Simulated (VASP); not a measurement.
# Mg32BrO31 (a cell with a defect) in VASP: single point with PBEsol

Aim: the single point of Mg32BrO31 (a cell with a defect) with PBEsol.

All numbers are computed with VASP 6.6.1; they aren't measurements. Logs are shortened: lines on timing, memory, paths and dates and some standing lists are left out, and cuts for length are marked.

### Step 1. The cell of the first run

The cell holds a defect, 64 atoms: a = 8.429 Å, b = 8.429 Å, c = 8.429 Å, α = 90.00°, β = 90.00°, γ = 90.00°.

### Step 2. Single point, PBEsol

INCAR

```
SYSTEM = Mg32BrO31
PREC = Accurate
ENCUT = 520
EDIFF = 1E-6
ISMEAR = -1
SIGMA = 0.05
LREAL = Auto
LASPH = .TRUE.
NELM = 120
ALGO = Normal
ISIF = 2
LWAVE = .FALSE.
LCHARG = .FALSE.
GGA = PS
NBANDS = 166
NELECT = 258.0
ISYM = 0
GGA_COMPAT = .FALSE.
```

KPOINTS

```
Automatic mesh
0
Gamma
  1 1 1
  0.25 0.25 0.25
```

POSCAR

```
Mg32BrO31
1.0
    8.4288080000      0.0000000000      0.0000000000
    0.0000000000      8.4288080000      0.0000000000
    0.0000000000      0.0000000000      8.4288080000
O Br Mg
31 1 32
Direct
    0.2500090000      0.0002780000      0.9999260000
    0.2500010000      0.0002790000      0.4999230000
    0.2500090000      0.5002830000      0.9999260000
    0.7500040000      0.0002860000      0.9999160000
    0.7500110000      0.0002810000      0.4999260000
    0.7500130000      0.5002830000      0.9999280000
    0.7500140000      0.5002840000      0.4999220000
    0.0002790000      0.2505520000      0.9999070000
    0.9994290000      0.2496960000      0.4997080000
    0.0004160000      0.7498710000      0.9999260000
    0.9990840000      0.7512060000      0.4999600000
    0.4995950000      0.2506930000      0.9999270000
    0.5009260000      0.2493630000      0.4998970000
    0.4997430000      0.7500130000      0.9999480000
    0.5005860000      0.7508480000      0.5001480000
    0.0002770000      0.0002630000      0.2501950000
    0.0004140000      0.0002800000      0.7495280000
    0.9993840000      0.5000420000      0.2493090000
    0.9991450000      0.5002910000      0.7507930000
    0.4996110000      0.0002790000      0.2503310000
    0.4997260000      0.0002960000      0.7496420000
    0.5008850000      0.5002700000      0.2490590000
    0.5006430000      0.5005200000      0.7505610000
    0.2498010000      0.2497360000      0.2493910000
    0.2499920000      0.2493120000      0.7508960000
    0.2500260000      0.7512540000      0.2489610000
    0.2502170000      0.7508190000      0.7504720000
    0.7499880000      0.2505420000      0.2501880000
    0.7500070000      0.2507020000      0.7495070000
    0.7500130000      0.7498730000      0.2503380000
    0.7500330000      0.7500140000      0.7496630000
    0.2500180000      0.5002780000      0.4999270000
    0.9981410000      0.0002650000      0.9999000000
    0.9945610000      0.0003150000      0.4998590000
    0.9945660000      0.5002220000      0.9999390000
    0.9721890000      0.5003880000      0.4999850000
    0.5018710000      0.0002970000      0.9999350000
    0.5054510000      0.0002440000      0.4999710000
    0.5054550000      0.5003450000      0.9999100000
    0.5278400000      0.5001790000      0.4998370000
    0.2499490000      0.2448340000      0.9999690000
    0.2501060000      0.2224490000      0.5000470000
    0.2500630000      0.7557290000      0.9998790000
    0.2498760000      0.7781060000      0.4997700000
    0.7499870000      0.2484210000      0.9999010000
    0.7500370000      0.2448370000      0.4998510000
    0.7500300000      0.7521450000      0.9999390000
    0.7499800000      0.7557270000      0.4999810000
    0.2499500000      0.0003230000      0.2444720000
    0.2500560000      0.0002360000      0.7553670000
    0.2500830000      0.5004210000      0.2220990000
    0.2499370000      0.5001530000      0.7777560000
    0.7499890000      0.0002590000      0.2480550000
    0.7500230000      0.0003070000      0.7517780000
    0.7500290000      0.5002210000      0.2444770000
    0.7499950000      0.5003480000      0.7553650000
    0.9995400000      0.2498160000      0.2494530000
    0.9996420000      0.2499140000      0.7502950000
    0.9996420000      0.7506550000      0.2495520000
    0.9996320000      0.7506520000      0.7502870000
    0.5003810000      0.2499110000      0.2495550000
    0.5003710000      0.2499090000      0.7502890000
    0.5003730000      0.7506470000      0.2495470000
    0.5004750000      0.7507450000      0.7503870000
```

Potentials or basis: VASP PAW PBE potentials, release 64 (O, Br, Mg).

On the command line:

```bash
$ cat potpaw_PBE.64/O/POTCAR potpaw_PBE.64/Br/POTCAR potpaw_PBE.64/Mg/POTCAR > POTCAR
$ mpirun -np 1 vasp_std > vasp.out
```

OUTCAR:

```text
SYSTEM = Mg32BrO31
   PREC = Accurate
   ENCUT = 520
   EDIFF = 1E-6
   ISMEAR = -1
   LREAL = Auto
   LASPH = .TRUE.
   NELM = 120
   ISIF = 2
   GGA = PS
   NELECT = 258.0
   ISYM = 0

 ion  position               nearest neighbor table
   1  0.250  0.000  1.000-  49 2.06  43 2.06  41 2.06  50 2.06  37 2.12  33 2.12
   2  0.250  0.000  0.500-  42 1.87  44 1.87  34 2.15  50 2.15  38 2.15  49 2.15
   3  0.250  0.500  1.000-  52 1.87  51 1.87  35 2.15  39 2.15  43 2.15  41 2.15
   4  0.750  0.000  1.000-  37 2.09  45 2.09  33 2.09  54 2.09  53 2.09  47 2.09
   5  0.750  0.000  0.500-  34 2.06  48 2.06  46 2.06  38 2.06  54 2.12  53 2.12
   6  0.750  0.500  1.000-  55 2.06  35 2.06  39 2.06  56 2.06  47 2.12  45 2.12
[... 67 lines left out ...]
                            33 2.96  45 2.96  46 2.96  34 2.96  38 2.96  48 2.96  57 2.97  63 2.98
  54  0.750  0.000  0.752-   4 2.09  31 2.11  21 2.11  17 2.11  29 2.11   5 2.12  45 2.96  33 2.96
                            37 2.96  47 2.96  48 2.96  38 2.96  34 2.96  46 2.96  64 2.97  58 2.98
  55  0.750  0.500  0.244-   6 2.06  22 2.10  18 2.10  30 2.10  28 2.11   7 2.15  40 2.85  36 2.85
                            35 2.91  39 2.92  45 2.96  47 2.96  57 2.98  61 2.98  59 2.98  63 2.98
  56  0.750  0.500  0.755-   6 2.06  19 2.10  23 2.10  29 2.10  31 2.10   7 2.15  36 2.85  40 2.85
                            39 2.91  35 2.92  47 2.96  45 2.96  64 2.98  60 2.98  62 2.98  58 2.98
  57  1.000  0.250  0.249-   8 2.10  28 2.10  16 2.10  18 2.11   9 2.11  24 2.11  33 2.97  45 2.97
                            53 2.97  41 2.98  46 2.98  49 2.98  34 2.98  55 2.98  35 2.98  36 3.00
  58  1.000  0.250  0.750-   8 2.10  17 2.10  29 2.10  25 2.11  19 2.11   9 2.11  54 2.98  33 2.98
                            45 2.98  35 2.98  41 2.98  34 2.98  46 2.98  56 2.98  50 2.98  52 2.99
  59  1.000  0.751  0.250-  16 2.10  10 2.10  30 2.10  26 2.11  11 2.11  18 2.11  47 2.98  53 2.98
                            33 2.98  34 2.98  49 2.98  35 2.98  55 2.98  48 2.98  43 2.98  44 2.99
  60  1.000  0.751  0.750-  31 2.10  17 2.10  10 2.10  11 2.11  19 2.11  27 2.11  33 2.98  47 2.98
                            54 2.98  56 2.98  48 2.98  50 2.98  43 2.98  35 2.98  34 2.98  36 2.99
  61  0.500  0.250  0.250-  28 2.10  12 2.10  20 2.10  13 2.11  22 2.11  24 2.11  37 2.98  45 2.98
                            53 2.98  46 2.98  55 2.98  41 2.98  49 2.98  39 2.98  38 2.98  40 2.99
  62  0.500  0.250  0.750-  21 2.10  29 2.10  12 2.10  25 2.11  13 2.11  23 2.11  45 2.98  54 2.98
                            37 2.98  38 2.98  50 2.98  39 2.98  56 2.98  41 2.98  46 2.98  42 2.99
  63  0.500  0.751  0.250-  14 2.10  20 2.10  30 2.10  26 2.11  22 2.11  15 2.11  53 2.98  37 2.98
                            47 2.98  39 2.98  43 2.98  38 2.98  48 2.98  55 2.98  49 2.98  51 2.99
  64  0.500  0.751  0.750-  21 2.10  31 2.10  14 2.10  23 2.11  15 2.11  27 2.11  37 2.97  47 2.97
                            54 2.97  43 2.98  50 2.98  48 2.98  38 2.98  56 2.98  39 2.98  40 3.00

IMPORTANT INFORMATION: All symmetrisations will be switched off!
NOSYMM: (Re-)initialisation of all symmetry stuff for point group C_1.

----------------------------------------------------------------------------------------

                                     Primitive cell

  volume of cell :     598.8230

  direct lattice vectors                    reciprocal lattice vectors
     8.428808000  0.000000000  0.000000000     0.118640738  0.000000000  0.000000000
     0.000000000  8.428808000  0.000000000     0.000000000  0.118640738  0.000000000
     0.000000000  0.000000000  8.428808000     0.000000000  0.000000000  0.118640738

  length of vectors
     8.428808000  8.428808000  8.428808000     0.118640738  0.118640738  0.118640738

  position of ions in fractional coordinates (direct lattice)
     0.250009000  0.000278000  0.999926000
     0.250001000  0.000279000  0.499923000
     0.250009000  0.500283000  0.999926000
     0.750004000  0.000286000  0.999916000
     0.750011000  0.000281000  0.499926000
     0.750013000  0.500283000  0.999928000
[... 56 lines left out ...]
     0.500373000  0.750647000  0.249547000
     0.500475000  0.750745000  0.750387000

  ion indices of the primitive-cell ions
   primitive index   ion index
                 1           1
                 2           2
                 3           3
                 4           4
                 5           5
                 6           6
[... 56 lines left out ...]
                63          63
                64          64

----------------------------------------------------------------------------------------

 KPOINTS: Automatic mesh

Automatic generation of k-mesh.
 Grid dimensions read from file:
 generate k-points for:    1    1    1

 Generating k-lattice:

  Cartesian coordinates                     Fractional coordinates (reciprocal lattice)
     0.118640738  0.000000000  0.000000000     1.000000000  0.000000000  0.000000000
     0.000000000  0.118640738  0.000000000     0.000000000  1.000000000  0.000000000
     0.000000000  0.000000000  0.118640738     0.000000000  0.000000000  1.000000000

  Length of vectors
     0.118640738  0.118640738  0.118640738

  Shift w.r.t. Gamma in fractional coordinates (k-lattice)
     0.250000000  0.250000000  0.250000000

 Subroutine IBZKPT returns following result:
 ===========================================

 Found      4 irreducible k-points:

 Following reciprocal coordinates:
            Coordinates               Weight
  0.250000  0.250000  0.250000      2.000000
 -0.250000  0.250000  0.250000      2.000000
 -0.250000 -0.250000  0.250000      2.000000
  0.250000 -0.250000  0.250000      2.000000
   k-points           NKPTS =      4   k-points in BZ     NKDIM =      4   number of bands    NBANDS=    166
   number of dos      NEDOS =    301   number of ions     NIONS =     64
   total plane-waves  NPLWV = 262144
   dimension x,y,z NGX =    64 NGY =   64 NGZ =   64
   dimension x,y,z NGXF=   128 NGYF=  128 NGZF=  128
   ions per type =              31   1  32
   NGX,Y,Z   is equivalent  to a cutoff of  12.62, 12.62, 12.62 a.u.
   NGXF,Y,Z  is equivalent  to a cutoff of  25.25, 25.25, 25.25 a.u.
 SYSTEM =  Mg32BrO31
   PREC   = accura    normal or accurate (medium, high low for compatibility)
   ISTART =      0    job   : 0-new  1-cont  2-samecut
   ICHARG =      2    charge: 1-file 2-atom 10-const
   ISPIN  =      1    spin polarized calculation?
   LNONCOLLINEAR =      F non collinear calculations
   LSORBIT =      F    spin-orbit coupling
   LASPH  =      T    aspherical Exc in radial PAW
   ENCUT  =  520.0 eV  38.22 Ry    6.18 a.u.  15.67 15.67 15.67*2*pi/ulx,y,z
   NELM   =    120;   NELMIN=  2; NELMDL= -5     # of ELM steps
   EDIFF  = 0.1E-05   stopping-criterion for ELM
   LREAL  =      T    real-space projection
   EDIFFG = 0.1E-04   stopping-criterion for IOM
   NSW    =      0    number of steps for IOM
   IBRION =     -1    ionic relax: 0-MD 1-quasi-New 2-CG
   NFREE  =      0    steps in history (QN), initial steepest desc. (CG)
   ISIF   =      2    stress and relaxation
   ISYM   =      0    0-nonsym 1-usesym 2-fastsym
   POTIM  = 0.5000    time-step for ionic-motion
   TEBEG  =    0.0;   TEEND  =   0.0 temperature during run
   PSTRESS=    0.0 pullay stress
   NELECT =     258.0000    total number of electrons
   NUPDOWN=      -1.0000    fix difference up-down
   EMIN   =  10.00;   EMAX   =-10.00  energy-range for DOS
   EFERMI =   0.00;   METHOD = LEGACY
   ISMEAR =    -1;   SIGMA  =   0.05  broadening in eV -4-tet -1-fermi 0-gaus
   EFERMI_NEDOS =   21; number of points for ismear=-14 and -15
   IALGO  =     38    algorithm
   IMIX   =      4    mixing-type and parameters
     AMIX     =   0.40;   BMIX     =  1.00
     AMIX_MAG =   1.60;   BMIX_MAG =  1.00
  volume/ion in A,a.u.               =       9.36        63.14
  Fermi-wavevector in a.u.,A,eV,Ry     =   1.236465  2.336580 20.801216  1.528846
  Thomas-Fermi vector in A             =   2.371073
   LORBIT       =      0    0 simple, 1 ext, 2 COOP (PROOUT), +10 PAW based schemes
   GGA     = PS    functional components
   LHFCALC =     F    Hartree Fock is set to
   AEXX    =    0.0000 exact exchange contribution
   IVDW    =     0    specifies the selected vdW correction
   LEPSILON=     F    determine dielectric tensor
   LRPA    =     F    only Hartree local field effects (RPA)
 non-spin polarized calculation
  energy-cutoff  :      520.00
  volume of cell :      598.82
 maximum number of plane-waves:     16125
 NGX is ok and might be reduce to    64
   NGX = 31   NGY = 31   NGZ = 31

 number of electron     257.9999912 magnetization

 Free energy of the ion-electron system (eV)
  ---------------------------------------------------
  ext. energy  EPLUGINS =         0.00000000
  ---------------------------------------------------
  free energy    TOTEN  =      -377.91437839 eV

  energy without entropy =     -377.91437706  energy(sigma->0) =     -377.91437772

 E-fermi :   9.6205     XC(G=0): -11.4131

 val. band max:        8.8853798846   @ k =   0.2500  -0.2500   0.2500
 cond. band min:      10.3929128714   @ k =  -0.2500   0.2500   0.2500
 fundamental gap:      1.5075329868
 Fermi energy:         9.6204769016

 k-point     1 :       0.2500    0.2500    0.2500
  band No.  band energies     occupation
      1     -13.8643      2.00000
      2     -13.5101      2.00000
      3     -13.5099      2.00000
      4     -13.3885      2.00000
      5     -13.1486      2.00000
      6     -13.1472      2.00000
[... 565 lines left out ...]
    140      11.4582      0.00000
    141      11.6917      0.00000
 [bands above 141 left out]

------------------------ aborting loop because EDIFF is reached ----------------------------------------

  FORCE on cell =-STRESS in cart. coord.  units (eV):
  Direction    XX          YY          ZZ          XY          YZ          ZX
  --------------------------------------------------------------------------------------
  -------------------------------------------------------------------------------------
  Total       45.4743687     45.4692393     45.4764394     -0.0057086     -0.0042227     -0.0051820
  in kB      121.6686748    121.6549507    121.6742150     -0.0152735     -0.0112981     -0.0138647
  external PRESSURE =     121.6659469 kB  Pullay stress =       0.0000000 kB

 VOLUME and BASIS-vectors are now :
 -----------------------------------------------------------------------------
  energy-cutoff  :      520.00
  volume of cell :      598.82
      direct lattice vectors                 reciprocal lattice vectors
     8.428808000  0.000000000  0.000000000     0.118640738  0.000000000  0.000000000
     0.000000000  8.428808000  0.000000000     0.000000000  0.118640738  0.000000000
     0.000000000  0.000000000  8.428808000     0.000000000  0.000000000  0.118640738

 POSITION                                       TOTAL-FORCE (eV/Angst)
 -----------------------------------------------------------------------------------
      2.10728      0.00234      8.42818        -0.000232     -0.002914      0.000733
      2.10721      0.00235      4.21375         0.000112     -0.003618      0.000702
      2.10728      4.21679      8.42818        -0.000175     -0.003172      0.001574
      6.32164      0.00241      8.42810         0.000114     -0.003450      0.001125
      6.32170      0.00237      4.21378        -0.000516     -0.003196      0.000622
      6.32172      4.21679      8.42820        -0.000229     -0.003301      0.000634
[... 56 lines left out ...]
      4.21755      6.32706      2.10338         0.008227      0.007177      0.001636
      4.21841      6.32789      6.32487        -0.006994     -0.006138     -0.006144
 -----------------------------------------------------------------------------------
    total drift:                                0.001731      0.030910     -0.010070

  FREE ENERGIE OF THE ION-ELECTRON SYSTEM (eV)
  ---------------------------------------------------
  free  energy   TOTEN  =      -377.9143783894 eV

  energy  without entropy=     -377.9143770603  energy(sigma->0) =     -377.91437772
```

Run time: 25 min. Hardware: 1 thread of AMD EPYC 7R13, shared host; peak memory 0.69 GiB.

Results:

| Item | Value |
| --- | --- |
| Free energy | -377.9144 eV |
| Largest force | 0.033 eV/Å |

Forces on the atoms (eV/Å):
```
O    0.000 -0.003  0.001
O    0.000 -0.004  0.001
O    0.000 -0.003  0.002
O    0.000 -0.003  0.001
O   -0.001 -0.003  0.001
O    0.000 -0.003  0.001
O    0.000 -0.003  0.001
O    0.006  0.008 -0.002
O   -0.017 -0.014  0.021
O   -0.003  0.002  0.000
O    0.015 -0.014 -0.005
O    0.000  0.002  0.000
O   -0.013  0.015  0.003
O   -0.002 -0.005  0.002
O    0.014  0.018 -0.023
O    0.004 -0.001  0.004
O    0.001  0.002 -0.003
O   -0.011  0.027 -0.013
O    0.010  0.001 -0.010
O    0.000  0.001 -0.001
O   -0.005  0.003 -0.005
O   -0.011  0.004  0.010
O    0.012 -0.023  0.011
O    0.020 -0.017 -0.020
O    0.002  0.019 -0.017
O   -0.003 -0.018  0.018
O   -0.020  0.020  0.016
O   -0.001  0.008  0.005
O    0.000  0.002  0.000
O    0.000  0.003 -0.006
O    0.001 -0.004 -0.001
Br  -0.001 -0.001  0.001
Mg   0.005 -0.002 -0.002
Mg   0.007  0.006  0.003
Mg   0.007  0.002  0.005
Mg  -0.018 -0.011 -0.006
Mg  -0.005  0.002  0.002
Mg  -0.007 -0.007 -0.002
Mg  -0.007 -0.004 -0.006
Mg   0.018  0.008  0.009
Mg   0.003  0.007  0.007
Mg  -0.009 -0.016 -0.010
Mg  -0.003 -0.008 -0.007
Mg   0.010  0.017  0.012
Mg  -0.002  0.004 -0.001
Mg   0.006  0.007  0.004
Mg   0.002 -0.005  0.002
Mg  -0.007 -0.008 -0.002
Mg   0.003  0.007  0.007
Mg  -0.002 -0.008 -0.007
Mg  -0.007 -0.012 -0.017
Mg   0.007  0.010  0.017
Mg  -0.002 -0.002  0.005
Mg   0.002  0.001 -0.005
Mg   0.006  0.002  0.007
Mg  -0.006 -0.003 -0.007
Mg   0.007  0.005  0.007
Mg  -0.007 -0.008 -0.001
Mg  -0.009  0.000 -0.008
Mg   0.002  0.006  0.007
Mg  -0.002 -0.007 -0.006
Mg   0.008  0.000  0.008
Mg   0.008  0.007  0.002
Mg  -0.007 -0.006 -0.006
```

Levels at points of the mesh, in eV from the Fermi level:
| k point | band 125 | band 126 | band 127 | band 128 | band 129 | band 130 | band 131 | band 132 | band 133 | band 134 |
| --- | --- | --- | --- | --- | --- | --- | --- | --- | --- | --- |
| (0.25, 0.25, 0.25) | -6.71 | -6.71 | -6.41 | -6.41 | -0.74 | 0.77 | 0.77 | 0.87 | 1.16 | 1.37 |

Caveat: the k points lie up to 0.75 Å⁻¹ apart; the cell carries a net charge on a neutralising background, which shifts energy and pressure; the cell is charged against a uniform background, so pressure and absolute levels hang on convention; the PAW data sets were made with another functional, which shifts forces and pressure a little.
